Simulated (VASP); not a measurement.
A convergence study with VASP on V (bcc): one setting is varied, all else stays as given below, so the limit is that of these other settings.

```
CELL_PARAMETERS angstrom
     -1.51500     1.51500     1.51500
      1.51500    -1.51500     1.51500
      1.51500     1.51500    -1.51500
ATOMIC_POSITIONS crystal
  V  0.00000 0.00000 0.00000
```

Computed with PBEsol GGA, VASP's PBE PAW potentials (set 64) (plane waves; VASP). The tightest run used: 550 eV cut-off, 23×23×23 Monkhorst-Pack mesh, first-order Methfessel-Paxton smearing of 0.10 eV, potentials V_sv.

| setting | E (eV/atom) | pressure (GPa) | irreducible k-points |
|---|---|---|---|
| 1×1×1 mesh | -11.7405 | 84.99 | 1 |
| 2×2×2 mesh | -8.0711 | 15.81 | 2 |
| 3×3×3 mesh | -9.6905 | -12.56 | 4 |
| 4×4×4 mesh | -9.5958 | -15.13 | 6 |
| 5×5×5 mesh | -9.5548 | -10.19 | 10 |
| 6×6×6 mesh | -9.6255 | -13.67 | 14 |
| 7×7×7 mesh | -9.6059 | -11.74 | 20 |
| 8×8×8 mesh | -9.5799 | -11.12 | 26 |
| 9×9×9 mesh | -9.5859 | -12.44 | 35 |

Question: These are the cheaper rows. Estimate the results at 23×23×23 mesh, and how far the last row shown lies from them.

Answer: 
```tsv
quantity	tightest run	last row shown is off by
E (eV/atom)	-9.5961	0.0102
pressure (GPa)	-12.11	-0.33
```

The compound is V in the bcc structure. The cell was not relaxed at this level. The run is not spin-polarised, so no magnetic state was tried.
